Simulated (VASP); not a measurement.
Input:

```
Sn
1.0
    0.00000     3.24450     3.24450
    3.24450     0.00000     3.24450
    3.24450     3.24450     0.00000
Sn
2
Direct
  0.00000   0.00000   0.00000
  0.25000   0.25000   0.25000
```

These are TPSS meta-GGA, VASP's PBE PAW potentials (set 64) (plane waves; VASP) values and carry that method's errors. Settings: 520 eV cut-off, 6×6×6 Γ-centred mesh, Gaussian smearing of 0.050 eV, potentials Sn_d.

Energy and stress use the plane-wave basis of the starting cell.

Q: The ions, cell shape and volume are relaxed. Which structure does the run end with?

A: 
```
Sn
1.0
    0.00000     3.30367     3.30367
    3.30367     0.00000     3.30367
    3.30367     3.30367     0.00000
Sn
2
Direct
  0.00000   0.00000   0.00000
  0.25000   0.25000   0.25000
```
Space group Fd-3m (227), at a tolerance of 0.03 Å.

Q: How do energy and volume change from the first to the last step?

A: The energy (σ→0) changes by -13.3 meV/atom and the volume by +5.6 %, in 3 ionic steps.

| step | E(σ→0) (eV) | max force (eV/Å) | pressure (GPa) | volume (Å³) |
|---|---|---|---|---|
| 1 | -23.7711 | 0.000 | 2.37 | 68.31 |
| 2 | -23.7950 | 0.000 | -0.64 | 73.42 |
| 3 | -23.7977 | 0.000 | 0.00 | 72.11 |

The compound is Sn in the diamond structure, grey tin, stable below 13 °C. This run relaxes it. Symmetry was kept, so distortions that lower it aren't found.
